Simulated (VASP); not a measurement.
OSZICAR of a VASP run on HgTe (relaxed from the zinc blende structure, space group F-43m):

File OSZICAR:
```
       N       E                     dE             d eps       ncg     rms          rms(c)
DAV:   1     0.109397823983E+03    0.10940E+03   -0.83664E+03  1222   0.119E+03
DAV:   2    -0.322302386542E+00   -0.10972E+03   -0.10421E+03  1342   0.273E+02
DAV:   3    -0.434023373221E+01   -0.40179E+01   -0.40049E+01  1497   0.542E+01
DAV:   4    -0.437626965811E+01   -0.36036E-01   -0.36033E-01  1637   0.489E+00
DAV:   5    -0.437647549520E+01   -0.20584E-03   -0.20584E-03  1502   0.299E-01    0.107E+01
DAV:   6    -0.412429923873E+01    0.25218E+00   -0.60568E-01  1412   0.124E+01    0.808E+00
DAV:   7    -0.410899034626E+01    0.15309E-01   -0.15056E-01  1380   0.330E+00    0.252E+00
DAV:   8    -0.410628252587E+01    0.27078E-02   -0.18309E-02  1292   0.194E+00    0.788E-01
DAV:   9    -0.410606144688E+01    0.22108E-03   -0.98397E-04  1377   0.392E-01    0.215E-01
DAV:  10    -0.410606015245E+01    0.12944E-05   -0.98679E-05  1396   0.100E-01    0.602E-02
DAV:  11    -0.410606702983E+01   -0.68774E-05   -0.32580E-05  1342   0.661E-02    0.499E-02
DAV:  12    -0.410606473603E+01    0.22938E-05   -0.62303E-06  1312   0.326E-02    0.170E-02
DAV:  13    -0.410606452196E+01    0.21407E-06   -0.11691E-06   864   0.722E-03
   1 F= -.42122212E+00 E0= -.42124895E+00  d E =-.421222E+00
```

### Question
Which electronic solver shows in the log?

### Answer
It is blocked Davidson (ALGO = Normal, or the opening steps of other solvers). The INCAR had ALGO = Normal.

### Question
Can the final energy be trusted as converged?

### Answer
The calculation finished and met its thresholds. It stopped with EDIFF = 1E-6, NELM = 100, NSW = 40 and EDIFFG = -0.02 after 1 ionic step (PBEsol GGA, plane waves, VASP's PBE PAW potentials (set 64)).

The structure was generated: HgTe was put into the zinc blende type (F-43m), which need not be its known phase. This run is a relaxation under an external pressure of 10 GPa (PSTRESS = 100), so F and E0 in the last line include the pressure–volume term: F is the enthalpy, -0.421 eV, while the energy itself is -4.106 eV, as in the last DAV line.
